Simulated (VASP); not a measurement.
Method: LDA (Ceperley-Alder, Perdew-Zunger), VASP's LDA PAW potentials (set 64) (plane waves; VASP).

VASP input:

### INCAR
```
SYSTEM = MnAs
PREC = Accurate
ENCUT = 400
EDIFF = 1E-6
NELM = 100
ALGO = Normal
LREAL = .FALSE.
LASPH = .TRUE.
ISMEAR = 1
SIGMA = 0.1
LMAXMIX = 4
ISPIN = 2
MAGMOM = 3.6 3.6 0.0 0.0
LORBIT = 10
LWAVE = .FALSE.
LCHARG = .FALSE.
IBRION = 2
ISIF = 3
NSW = 60
EDIFFG = -0.02
```

### POSCAR
```
MnAs
1
    1.7592692512    -3.0471433085     0.0000000000
    1.7592692512     3.0471433085    -0.0000000000
    0.0000000000    -0.0000000000     5.2247678888
Mn As
2 2
Direct
  0.0000000000   0.0000000000   0.5000000000
  0.0000000000   0.0000000000   0.0000000000
  0.3333330000   0.6666670000   0.2500000000
  0.6666670000   0.3333330000   0.7500000000
```

### KPOINTS
```
Regular mesh
0
gamma
9 9 6
0 0 0
```

POTCAR, in this order: Mn_pv As (LDA.64 set). Program: vasp_std.

The run wrote:

**OSZICAR**
```
       N       E                     dE             d eps       ncg     rms          rms(c)
DAV:   1     0.314193063276E+03    0.31419E+03   -0.17273E+04  5328   0.129E+03
DAV:   2    -0.155754486633E+02   -0.32977E+03   -0.31694E+03  5040   0.391E+02
DAV:   3    -0.335049084829E+02   -0.17929E+02   -0.17442E+02  5692   0.100E+02
DAV:   4    -0.338285676426E+02   -0.32366E+00   -0.32233E+00  5424   0.133E+01
DAV:   5    -0.338327509158E+02   -0.41833E-02   -0.41824E-02  5642   0.169E+00    0.220E+01
DAV:   6    -0.344147205157E+02   -0.58197E+00   -0.29221E+01  5248   0.591E+01    0.174E+01
DAV:   7    -0.317967950951E+02    0.26179E+01   -0.13008E+01  5190   0.416E+01    0.574E+00
DAV:   8    -0.317285068317E+02    0.68288E-01   -0.76784E-01  5266   0.572E+00    0.219E+00
DAV:   9    -0.317127340273E+02    0.15773E-01   -0.51160E-02  5378   0.216E+00    0.675E-01
DAV:  10    -0.317116407946E+02    0.10932E-02   -0.34679E-03  5200   0.466E-01    0.248E-01
DAV:  11    -0.317114725667E+02    0.16823E-03   -0.39815E-04  5702   0.149E-01    0.992E-02
DAV:  12    -0.317115068987E+02   -0.34332E-04   -0.60892E-05  5578   0.632E-02    0.408E-02
DAV:  13    -0.317115080134E+02   -0.11148E-05   -0.33023E-05  5734   0.476E-02    0.160E-02
DAV:  14    -0.317115095580E+02   -0.15445E-05   -0.25733E-06  3918   0.131E-02    0.941E-03
DAV:  15    -0.317115096000E+02   -0.42064E-07   -0.44276E-07  2632   0.472E-03
   1 F= -.31711510E+02 E0= -.31712085E+02  d E =-.317115E+02  mag=     3.6533
       N       E                     dE             d eps       ncg     rms          rms(c)
DAV:   1    -0.323537244592E+02   -0.64221E+00   -0.75229E+00  5184   0.330E+01    0.774E+00
DAV:   2    -0.324382972305E+02   -0.84573E-01   -0.67423E+00  5206   0.303E+01    0.799E+00
DAV:   3    -0.317310201088E+02    0.70728E+00   -0.20831E+00  5186   0.176E+01    0.130E+00
DAV:   4    -0.317210337719E+02    0.99863E-02   -0.10566E-01  5064   0.161E+00    0.693E-01
DAV:   5    -0.317167009776E+02    0.43328E-02   -0.12954E-02  5438   0.115E+00    0.229E-01
DAV:   6    -0.317165785836E+02    0.12239E-03   -0.81890E-04  5144   0.284E-01    0.114E-01
DAV:   7    -0.317165226534E+02    0.55930E-04   -0.11309E-04  5500   0.789E-02    0.317E-02
DAV:   8    -0.317165269043E+02   -0.42509E-05   -0.79616E-06  5156   0.240E-02    0.139E-02
DAV:   9    -0.317165263807E+02    0.52367E-06   -0.17522E-06  3520   0.124E-02
   2 F= -.31716526E+02 E0= -.31716679E+02  d E =-.501678E-02  mag=     3.4169
       N       E                     dE             d eps       ncg     rms          rms(c)
DAV:   1    -0.318062252633E+02   -0.89698E-01   -0.99890E-01  5176   0.122E+01    0.284E+00
DAV:   2    -0.318318001038E+02   -0.25575E-01   -0.10079E+00  5236   0.118E+01    0.305E+00
DAV:   3    -0.317214246113E+02    0.11038E+00   -0.27674E-01  5194   0.631E+00    0.384E-01
DAV:   4    -0.317201466383E+02    0.12780E-02   -0.10709E-02  5090   0.514E-01    0.285E-01
DAV:   5    -0.317195460248E+02    0.60061E-03   -0.19168E-03  5608   0.415E-01    0.848E-02
DAV:   6    -0.317195151194E+02    0.30905E-04   -0.10366E-04  5568   0.707E-02    0.442E-02
DAV:   7    -0.317195106820E+02    0.44374E-05   -0.27265E-05  5188   0.410E-02    0.133E-02
DAV:   8    -0.317195113949E+02   -0.71283E-06   -0.55383E-07  2868   0.616E-03
   3 F= -.31719511E+02 E0= -.31719828E+02  d E =-.800179E-02  mag=     3.4712
       N       E                     dE             d eps       ncg     rms          rms(c)
DAV:   1    -0.317196825813E+02   -0.17190E-03   -0.20446E-03  5184   0.550E-01    0.128E-01
DAV:   2    -0.317197309582E+02   -0.48377E-04   -0.19857E-03  5228   0.523E-01    0.137E-01
DAV:   3    -0.317195119692E+02    0.21899E-03   -0.56428E-04  5196   0.287E-01    0.178E-02
DAV:   4    -0.317195095364E+02    0.24328E-05   -0.22790E-05  5098   0.224E-02    0.126E-02
DAV:   5    -0.317195085957E+02    0.94071E-06   -0.36881E-06  4528   0.186E-02
   4 F= -.31719509E+02 E0= -.31719836E+02  d E =-.799900E-02  mag=     3.4744
       N       E                     dE             d eps       ncg     rms          rms(c)
DAV:   1    -0.317274836863E+02   -0.79741E-02   -0.17873E-01  5158   0.320E+00    0.635E-01
DAV:   2    -0.317221696354E+02    0.53141E-02   -0.94222E-03  5370   0.999E-01    0.311E-01
DAV:   3    -0.317215069520E+02    0.66268E-03   -0.46187E-03  5296   0.769E-01    0.239E-01
DAV:   4    -0.317209049123E+02    0.60204E-03   -0.16234E-03  5302   0.453E-01    0.482E-02
DAV:   5    -0.317208969574E+02    0.79548E-05   -0.89585E-05  5116   0.719E-02    0.255E-02
DAV:   6    -0.317208870419E+02    0.99155E-05   -0.64787E-06  5356   0.235E-02    0.135E-02
DAV:   7    -0.317208843465E+02    0.26954E-05   -0.21868E-06  4072   0.134E-02    0.472E-03
DAV:   8    -0.317208845772E+02   -0.23066E-06   -0.22868E-07  2540   0.428E-03
   5 F= -.31720885E+02 E0= -.31721344E+02  d E =-.137598E-02  mag=     3.4710
       N       E                     dE             d eps       ncg     rms          rms(c)
DAV:   1    -0.317309374902E+02   -0.10053E-01   -0.25320E-01  5160   0.381E+00    0.753E-01
DAV:   2    -0.317234814974E+02    0.74560E-02   -0.13430E-02  5380   0.119E+00    0.371E-01
DAV:   3    -0.317225334705E+02    0.94803E-03   -0.66282E-03  5302   0.924E-01    0.284E-01
DAV:   4    -0.317216620880E+02    0.87138E-03   -0.23019E-03  5312   0.538E-01    0.563E-02
DAV:   5    -0.317216507413E+02    0.11347E-04   -0.12640E-04  5118   0.854E-02    0.285E-02
DAV:   6    -0.317216367735E+02    0.13968E-04   -0.90548E-06  5408   0.277E-02    0.153E-02
DAV:   7    -0.317216331980E+02    0.35755E-05   -0.31721E-06  4194   0.162E-02    0.524E-03
DAV:   8    -0.317216334576E+02   -0.25955E-06   -0.30209E-07  2546   0.486E-03
   6 F= -.31721633E+02 E0= -.31722219E+02  d E =-.212486E-02  mag=     3.4609
```

File OUTCAR:
```
------------------------ aborting loop because EDIFF is reached ----------------------------------------
  FORCE on cell =-STRESS in cart. coord.  units (eV):
  Direction    XX          YY          ZZ          XY          YZ          ZX
  --------------------------------------------------------------------------------------
  Total       -0.0518753     -0.0518753     -0.0109274      0.0000000     -0.0000000      0.0000000
  in kB       -1.5100104     -1.5100100     -0.3180797      0.0000000     -0.0000000      0.0000000
  external PRESSURE =      -1.1127000 kB  Pullay stress =       0.0000000 kB
  volume of cell :       55.04
      direct lattice vectors                 reciprocal lattice vectors
     1.739877851 -3.013556432 -0.000000000     0.287376496 -0.165916920  0.000000000
     1.739877851  3.013556432 -0.000000000     0.287376496  0.165916920 -0.000000000
     0.000000000  0.000000000  5.248834895     0.000000000  0.000000000  0.190518471
 POSITION                                       TOTAL-FORCE (eV/Angst)
 -----------------------------------------------------------------------------------
      0.00000      0.00000      2.62442         0.000000      0.000000      0.000000
      0.00000     -0.00000     -0.00000         0.000000     -0.000000      0.000000
      1.73988      1.00452      1.31221        -0.000000     -0.000000      0.000000
      1.73988     -1.00452      3.93663        -0.000000      0.000000     -0.000000
 -----------------------------------------------------------------------------------
    total drift:                               -0.000000     -0.000000      0.000000
  FREE ENERGIE OF THE ION-ELECTRON SYSTEM (eV)
  ---------------------------------------------------
  free  energy   TOTEN  =       -31.7216334576 eV

  energy  without entropy=      -31.7233892469  energy(sigma->0) =      -31.72221872

 total charge

# of ion       s       p       d       tot
------------------------------------------
    1        0.328   6.330   5.320  11.979
    2        0.328   6.330   5.320  11.979
    3        1.211   1.595   0.098   2.905
    4        1.211   1.595   0.098   2.905
--------------------------------------------------
tot          3.078  15.851  10.837  29.766

 magnetization (x)

# of ion       s       p       d       tot
------------------------------------------
    1        0.020   0.012   1.724   1.756
    2        0.020   0.012   1.724   1.756
    3       -0.006  -0.060   0.004  -0.061
    4       -0.006  -0.060   0.004  -0.061
--------------------------------------------------
tot          0.028  -0.095   3.457   3.390

 reached required accuracy - stopping structural energy minimisation
```
(Selected blocks of OUTCAR.)

CONTCAR:
```
MnAs
   1.00000000000000
     1.7398778512554420   -3.0135564323589921   -0.0000000000000000
     1.7398778512554420    3.0135564323589921   -0.0000000000000000
     0.0000000000000000    0.0000000000000000    5.2488348953552775
  Mn              As
     2     2
Direct
     0.0000000000000000    0.0000000000000000    0.5000000000000000
     0.0000000000000000    0.0000000000000000    0.0000000000000000
     0.3333330000000032    0.6666669999999968    0.2500000000000000
     0.6666669999999968    0.3333330000000032    0.7500000000000000
```

The moments were started parallel, and other spin orders were not tried in this run.

The compound is MnAs in the NiAs type structure. This run relaxes it. Symmetry was kept, so distortions that lower it aren't found. The start is the result of an earlier pass.
